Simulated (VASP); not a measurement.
Data:

```
CELL_PARAMETERS angstrom
      0.00000     2.99612     2.99612
      2.99612     0.00000     2.99612
      2.99612     2.99612     0.00000
ATOMIC_POSITIONS crystal
  Eu 0.00000 0.00000 0.00000
  S  0.50000 0.50000 0.50000
```

Calculation: revPBE GGA, VASP's PBE PAW potentials (set 64) (plane waves; VASP). Numerical set-up: 520 eV cut-off, 8×8×8 Γ-centred mesh, Gaussian smearing of 0.050 eV, potentials Eu_2 S.

The 4f electrons are frozen in the core of the lanthanide potential, so 4f levels, which can set the real gap, and their magnetism are missing.

Task: Give the stress tensor in GPa (positive for a compressed cell).

Result: 
```
-1.46   0.00   0.00
 0.00  -1.46   0.00
 0.00   0.00  -1.46
```
The pressure is its mean diagonal, -1.46 GPa.

The compound is EuS in the rock salt structure. This cell is one point of a volume scan, at 1.03 of the reference volume.
